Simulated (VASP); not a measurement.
An input for Quantum ESPRESSO's pw.x (written as the equivalent of a VASP run, and not itself run):

```
&CONTROL
  calculation = 'scf'
  pseudo_dir = './pseudo'
  outdir = './out'
  tprnfor = .true.
  tstress = .true.
/
&SYSTEM
  ibrav = 0
  nat = 2
  ntyp = 2
  ecutwfc = 68
  occupations = 'smearing'
  smearing = 'gaussian'
  degauss = 0.003675
  input_dft = 'pbe'
/
&ELECTRONS
  conv_thr = 7.3e-09
  electron_maxstep = 100
/
ATOMIC_SPECIES
  Sr 87.620 Sr.upf
  S 32.060 S.upf
CELL_PARAMETERS angstrom
     0.0000000    3.0311701    3.0311701
     3.0311701    0.0000000    3.0311701
     3.0311701    3.0311701    0.0000000
ATOMIC_POSITIONS crystal
  Sr   0.0000000  0.0000000  0.0000000
  S    0.5000000  0.5000000  0.5000000
K_POINTS automatic
  8 8 8 0 0 0
```

Task: Translate this input to VASP (INCAR, KPOINTS, POSCAR, choice of POTCAR).

Result: One answer among several that fit: 
**INCAR**
```
SYSTEM  =  SrS
PREC  =  Accurate; ENCUT  =  480; LREAL  =  .FALSE.
LASPH  =  .TRUE.
EDIFF  =  1E-7; NELM  =  100; ALGO  =  Normal
LMAXMIX  =  4
ISMEAR  =  0; SIGMA  =  0.05
GGA  =  PE
ISIF  =  2
LWAVE  =  .FALSE.; LCHARG  =  .FALSE.
```

**KPOINTS**
```
kpoints
0
Gamma
8 8 8
```

File POSCAR:
```
SrS
1.0
  0.0000000000   3.0311700771   3.0311700771
  3.0311700771   0.0000000000   3.0311700771
  3.0311700771   3.0311700771   0.0000000000
Sr S
1 1
Cart
  0.0000000000   0.0000000000   0.0000000000
  3.0311700771   3.0311700771   3.0311700771
```

POTCAR, in this order: Sr_sv S (PBE.64 set). Program: vasp_std.

What does not carry over: the potentials are each code's own (VASP's PAW set, PseudoDojo norm-conserving files in pw.x), so ENCUT and ecutwfc are chosen apart and not converted; conv_thr bounds pw.x's estimated SCF error, while EDIFF bounds the energy change between steps.

The compound is SrS in the rock salt structure. It was relaxed first.
